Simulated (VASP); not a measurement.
# BaIrO3 (Pm-3m) in VASP: single point with PBEsol+U

Aim: the single point of BaIrO3 with PBEsol+U.

Everything below comes from runs of VASP 6.6.1. Logs are shortened: lines on timing, memory, paths and dates and some standing lists are left out, and cuts for length are marked.

## 1. The cell of the first run

Symmetry: Pm-3m, No. 221, cubic system. Conventional cell: a = 4.101 Å, b = 4.101 Å, c = 4.101 Å, α = 90.00°, β = 90.00°, γ = 90.00°. Ba (site symmetry m-3m) has 12 O at 2.90 Å and 8 Ir at 3.55 Å within 3.8 Å. Within 2.7 Å of Ir (site symmetry m-3m) lie 6 O at 2.05 Å. Within 2.7 Å of O (site symmetry 4/mmm) lie 2 Ir at 2.05 Å.

## 2. Single point, PBEsol+U

File INCAR:

```
ALGO = Normal ; EDIFF = 1E-7
ENCUT = 520 ; GGA = PS
ISIF = 2 ; ISMEAR = 0
LASPH = True ; LCHARG = False
LDAU = True ; LDAUJ = 0 0 0
LDAUL = -1 2 -1 ; LDAUPRINT = 1
LDAUTYPE = 2 ; LDAUU = 0 3 0
LMAXMIX = 4 ; LREAL = False
LWAVE = False ; NBANDS = 26
NELM = 150 ; PREC = Accurate
SIGMA = 0.05
```

File KPOINTS:

```
k-points
0
Gamma
  5 5 5
```

File POSCAR:

```
BaIrO3
1.0
    4.1009020400      0.0000000000      0.0000000000
    0.0000000000      4.1009020400      0.0000000000
    0.0000000000      0.0000000000      4.1009020400
Ba Ir O
1 1 3
Direct
    0.0000000000      0.0000000000      0.0000000000
    0.5000000000      0.5000000000      0.5000000000
    0.0000000000      0.5000000000      0.5000000000
    0.5000000000      0.5000000000      0.0000000000
    0.5000000000      0.0000000000      0.5000000000
```

Potentials or basis: VASP PAW PBE potentials, release 64 (Ba_sv, Ir, O).

Started as:

```console
> cat potpaw_PBE.64/Ba_sv/POTCAR potpaw_PBE.64/Ir/POTCAR potpaw_PBE.64/O/POTCAR > POTCAR
> mpirun -np 1 vasp_std > vasp.out
```

OUTCAR:

```text
EDIFF = 1E-7
   ENCUT = 520
   GGA = PS
   ISIF = 2
   ISMEAR = 0
   LASPH = True
   LREAL = False
   NELM = 150
   PREC = Accurate

 ion  position               nearest neighbor table
   1  0.000  0.000  0.000-   3 2.90   4 2.90   5 2.90   3 2.90   5 2.90   3 2.90   4 2.90   3 2.90
                             4 2.90   5 2.90   5 2.90   4 2.90   2 3.55   2 3.55   2 3.55   2 3.55
   2  0.500  0.500  0.500-   3 2.05   4 2.05   5 2.05   4 2.05   5 2.05   3 2.05   1 3.55   1 3.55
                             1 3.55   1 3.55   1 3.55   1 3.55   1 3.55   1 3.55
   3  0.000  0.500  0.500-   2 2.05   2 2.05   1 2.90   1 2.90   1 2.90   1 2.90
   4  0.500  0.500  0.000-   2 2.05   2 2.05   1 2.90   1 2.90   1 2.90   1 2.90
   5  0.500  0.000  0.500-   2 2.05   2 2.05   1 2.90   1 2.90   1 2.90   1 2.90

  LATTYP: Found a simple cubic cell.
 ALAT       =     4.1009020400

  Lattice vectors:

 A1 = (   4.1009020400,   0.0000000000,   0.0000000000)
 A2 = (   0.0000000000,   4.1009020400,   0.0000000000)
 A3 = (   0.0000000000,   0.0000000000,   4.1009020400)

Analysis of symmetry for initial positions (statically):
=====================================================================
 Subroutine PRICEL returns:
 Original cell was already a primitive cell.

 Routine SETGRP: Setting up the symmetry group for a
 simple cubic supercell.

 Subroutine GETGRP returns: Found 48 space group operations
 (whereof 48 operations were pure point group operations)
 out of a pool of 48 trial point group operations.

The static configuration has the point symmetry O_h .

Analysis of symmetry for dynamics (positions and initial velocities):
=====================================================================
 Subroutine PRICEL returns:
 Original cell was already a primitive cell.

 Routine SETGRP: Setting up the symmetry group for a
 simple cubic supercell.

 Subroutine GETGRP returns: Found 48 space group operations
 (whereof 48 operations were pure point group operations)
 out of a pool of 48 trial point group operations.

The dynamic configuration has the point symmetry O_h .

 Subroutine INISYM returns: Found 48 space group operations
 (whereof 48 operations are pure point group operations),
 and found     1 'primitive' translations

----------------------------------------------------------------------------------------

                                     Primitive cell

  volume of cell :      68.9665

  direct lattice vectors                    reciprocal lattice vectors
     4.100902040  0.000000000  0.000000000     0.243848790  0.000000000  0.000000000
     0.000000000  4.100902040  0.000000000     0.000000000  0.243848790  0.000000000
     0.000000000  0.000000000  4.100902040     0.000000000  0.000000000  0.243848790

  length of vectors
     4.100902040  4.100902040  4.100902040     0.243848790  0.243848790  0.243848790

  position of ions in fractional coordinates (direct lattice)
     0.000000000  0.000000000  0.000000000
     0.500000000  0.500000000  0.500000000
     0.000000000  0.500000000  0.500000000
     0.500000000  0.500000000  0.000000000
     0.500000000  0.000000000  0.500000000

  ion indices of the primitive-cell ions
   primitive index   ion index
                 1           1
                 2           2
                 3           3
                 4           4
                 5           5

----------------------------------------------------------------------------------------

 KPOINTS: k-points

Automatic generation of k-mesh.
 Grid dimensions read from file:
[... 39 lines left out ...]
   NGXF,Y,Z  is equivalent  to a cutoff of  24.32, 24.32, 24.32 a.u.
 SYSTEM =  unknown system
   PREC   = accura    normal or accurate (medium, high low for compatibility)
   ISTART =      0    job   : 0-new  1-cont  2-samecut
   ICHARG =      2    charge: 1-file 2-atom 10-const
   ISPIN  =      1    spin polarized calculation?
   LNONCOLLINEAR =      F non collinear calculations
   LSORBIT =      F    spin-orbit coupling
   LASPH  =      T    aspherical Exc in radial PAW
   ENCUT  =  520.0 eV  38.22 Ry    6.18 a.u.   7.62  7.62  7.62*2*pi/ulx,y,z
   NELM   =    150;   NELMIN=  2; NELMDL= -5     # of ELM steps
   EDIFF  = 0.1E-06   stopping-criterion for ELM
   LREAL  =      F    real-space projection
   EDIFFG = 0.1E-05   stopping-criterion for IOM
   NSW    =      0    number of steps for IOM
   IBRION =     -1    ionic relax: 0-MD 1-quasi-New 2-CG
   NFREE  =      0    steps in history (QN), initial steepest desc. (CG)
   ISIF   =      2    stress and relaxation
   ISYM   =      2    0-nonsym 1-usesym 2-fastsym
   POTIM  = 0.5000    time-step for ionic-motion
   TEBEG  =    0.0;   TEEND  =   0.0 temperature during run
   PSTRESS=    0.0 pullay stress
   NELECT =      37.0000    total number of electrons
   NUPDOWN=      -1.0000    fix difference up-down
   EMIN   =  10.00;   EMAX   =-10.00  energy-range for DOS
   EFERMI =   0.00;   METHOD = LEGACY
   ISMEAR =     0;   SIGMA  =   0.05  broadening in eV -4-tet -1-fermi 0-gaus
   EFERMI_NEDOS =   21; number of points for ismear=-14 and -15
   IALGO  =     38    algorithm
   IMIX   =      4    mixing-type and parameters
     AMIX     =   0.40;   BMIX     =  1.00
     AMIX_MAG =   1.60;   BMIX_MAG =  1.00
  volume/ion in A,a.u.               =      13.79        93.08
  Fermi-wavevector in a.u.,A,eV,Ry     =   1.330238  2.513785 24.075959  1.769533
  Thomas-Fermi vector in A             =   2.459340
   LORBIT       =      0    0 simple, 1 ext, 2 COOP (PROOUT), +10 PAW based schemes
 LDA+U is selected, type is set to LDAUTYPE =  2
   angular momentum for each species LDAUL =    -1    2   -1
   U (eV)           for each species LDAUU =   0.0  3.0  0.0
   J (eV)           for each species LDAUJ =   0.0  0.0  0.0
   GGA     = PS    functional components
   LHFCALC =     F    Hartree Fock is set to
   AEXX    =    0.0000 exact exchange contribution
   IVDW    =     0    specifies the selected vdW correction
   LEPSILON=     F    determine dielectric tensor
   LRPA    =     F    only Hartree local field effects (RPA)
 non-spin polarized calculation
 Gauss-broadening in eV      SIGMA  =   0.05
  energy-cutoff  :      520.00
  volume of cell :       68.97
 maximum number of plane-waves:      1875
   NGX = 15   NGY = 15   NGZ = 15

atom =   2  type =  2  l = 2

 onsite density matrix

spin component  1

  0.8792 -0.0000 -0.0000  0.0000 -0.0000
 -0.0000  0.8792 -0.0000  0.0000 -0.0000
 -0.0000 -0.0000  0.4174 -0.0000  0.0000
  0.0000  0.0000 -0.0000  0.8792  0.0000
 -0.0000 -0.0000  0.0000  0.0000  0.4174

spin component  2

  0.8792 -0.0000 -0.0000  0.0000 -0.0000
 -0.0000  0.8792 -0.0000  0.0000 -0.0000
 -0.0000 -0.0000  0.4174 -0.0000  0.0000
  0.0000  0.0000 -0.0000  0.8792  0.0000
 -0.0000 -0.0000  0.0000  0.0000  0.4174

 occupancies and eigenvectors

  o =  0.4174  v =  0.0000  0.0000 -0.0113  0.0000  0.9999  0.0000  0.0000  0.0000  0.0000  0.0000      0.0000  0.0000  0.0000  0.0000  0.0000  0.0000  0.0000  0.0000  0.0000  0.0000
  o =  0.4174  v =  0.0000  0.0000  0.0000  0.0000  0.0000  0.0000  0.0000 -0.0113  0.0000  0.9999      0.0000  0.0000  0.0000  0.0000  0.0000  0.0000  0.0000  0.0000  0.0000  0.0000
  o =  0.4174  v =  0.0000  0.0000 -0.9999 -0.0000 -0.0113  0.0000  0.0000  0.0000  0.0000  0.0000      0.0000  0.0000  0.0000  0.0000  0.0000  0.0000  0.0000  0.0000  0.0000  0.0000
  o =  0.4174  v =  0.0000  0.0000  0.0000  0.0000  0.0000  0.0000  0.0000 -0.9999 -0.0000 -0.0113      0.0000  0.0000  0.0000  0.0000  0.0000  0.0000  0.0000  0.0000  0.0000  0.0000
  o =  0.8792  v =  0.0000  0.0000  0.0000  0.0000  0.0000  0.0000  0.9887  0.0000 -0.1502 -0.0000      0.0000  0.0000  0.0000  0.0000  0.0000  0.0000  0.0000  0.0000  0.0000  0.0000
  o =  0.8792  v =  0.0000  0.9887  0.0000 -0.1502 -0.0000  0.0000  0.0000  0.0000  0.0000  0.0000      0.0000  0.0000  0.0000  0.0000  0.0000  0.0000  0.0000  0.0000  0.0000  0.0000
  o =  0.8792  v =  1.0000  0.0000  0.0000  0.0000  0.0000  0.0000  0.0000  0.0000  0.0000  0.0000      0.0000  0.0000  0.0000  0.0000  0.0000  0.0000  0.0000  0.0000  0.0000  0.0000
  o =  0.8792  v =  0.0000  0.0000  0.0000  0.0000  0.0000  1.0000  0.0000  0.0000  0.0000  0.0000      0.0000  0.0000  0.0000  0.0000  0.0000  0.0000  0.0000  0.0000  0.0000  0.0000
  o =  0.8792  v =  0.0000  0.0000  0.0000  0.0000  0.0000  0.0000  0.1502  0.0000  0.9887 -0.0000      0.0000  0.0000  0.0000  0.0000  0.0000  0.0000  0.0000  0.0000  0.0000  0.0000
  o =  0.8792  v =  0.0000  0.1502  0.0000  0.9887 -0.0000  0.0000  0.0000  0.0000  0.0000  0.0000      0.0000  0.0000  0.0000  0.0000  0.0000  0.0000  0.0000  0.0000  0.0000  0.0000

 number of electron      36.9999985 magnetization

 Free energy of the ion-electron system (eV)
  ---------------------------------------------------
  ext. energy  EPLUGINS =         0.00000000
  ---------------------------------------------------
  free energy    TOTEN  =       -32.41832638 eV

  energy without entropy =      -32.40914272  energy(sigma->0) =      -32.41373455

 E-fermi :   3.9304     XC(G=0): -11.4471

 val. band max:        3.9265611763   @ k =   0.4000   0.4000   0.2000
 cond. band min:       4.0714523281   @ k =   0.4000   0.4000   0.2000
 fundamental gap:      0.1448911518
 Fermi energy:         3.9303575775

 k-point     1 :       0.0000    0.0000    0.0000
  band No.  band energies     occupation
      1     -21.8911      2.00000
      2     -14.3549      2.00000
      3     -13.5751      2.00000
      4     -13.5751      2.00000
      5      -7.0498      2.00000
      6      -7.0498      2.00000
[... 279 lines left out ...]
     25      12.3844      0.00000
     26      12.3844      0.00000

------------------------ aborting loop because EDIFF is reached ----------------------------------------

  FORCE on cell =-STRESS in cart. coord.  units (eV):
  Direction    XX          YY          ZZ          XY          YZ          ZX
  --------------------------------------------------------------------------------------
  -------------------------------------------------------------------------------------
  Total       -4.6710710     -4.6710710     -4.6710710      0.0000000     -0.0000000      0.0000000
  in kB     -108.5147736   -108.5147736   -108.5147736      0.0000000     -0.0000000      0.0000000
  external PRESSURE =    -108.5147736 kB  Pullay stress =       0.0000000 kB

 VOLUME and BASIS-vectors are now :
 -----------------------------------------------------------------------------
  energy-cutoff  :      520.00
  volume of cell :       68.97
      direct lattice vectors                 reciprocal lattice vectors
     4.100902040  0.000000000  0.000000000     0.243848790  0.000000000  0.000000000
     0.000000000  4.100902040  0.000000000     0.000000000  0.243848790  0.000000000
     0.000000000  0.000000000  4.100902040     0.000000000  0.000000000  0.243848790

 POSITION                                       TOTAL-FORCE (eV/Angst)
 -----------------------------------------------------------------------------------
      0.00000      0.00000      0.00000         0.000000      0.000000      0.000000
      2.05045      2.05045      2.05045         0.000000      0.000000      0.000000
      0.00000      2.05045      2.05045         0.000000      0.000000      0.000000
      2.05045      2.05045      0.00000         0.000000      0.000000      0.000000
      2.05045      0.00000      2.05045         0.000000      0.000000      0.000000
 -----------------------------------------------------------------------------------
    total drift:                                0.000000      0.000000     -0.000000

  FREE ENERGIE OF THE ION-ELECTRON SYSTEM (eV)
  ---------------------------------------------------
  free  energy   TOTEN  =       -32.4183263796 eV

  energy  without entropy=      -32.4091427238  energy(sigma->0) =      -32.41373455
```

It took 38 s on 1 thread of Intel Xeon 8259CL, shared host; peak memory 0.18 GiB.

Results:

```
Free energy            : -32.4183 eV
Pressure               : -10.9 GPa
Band gap on the k mesh : zero (an odd number of electrons rules out a gap without spin polarisation)
```

Levels at points of the mesh, in eV from the Fermi level:
| k point | band 17 | band 18 | band 19 | band 20 | band 21 | band 22 |
| --- | --- | --- | --- | --- | --- | --- |
| (0.00, 0.00, 0.00) | -1.52 | -1.52 | -1.52 | 0.17 | 0.17 | 3.97 |

Eigenvalues of the final occupation matrices:
```csv
site,spin,trace,eigenvalues
site 2 d,1,3.47,0.42 0.42 0.88 0.88 0.88
site 2 d,2,3.47,0.42 0.42 0.88 0.88 0.88
```

Caveat: the cell stands under tension; the PAW data sets were made with another functional, which shifts forces and pressure a little; spin-orbit coupling is left out, which moves the levels of the heavy elements; an odd number of electrons without spin polarisation forces a metal; a magnetic or distorted state may lie lower; U without spin polarisation on a metal has little footing.
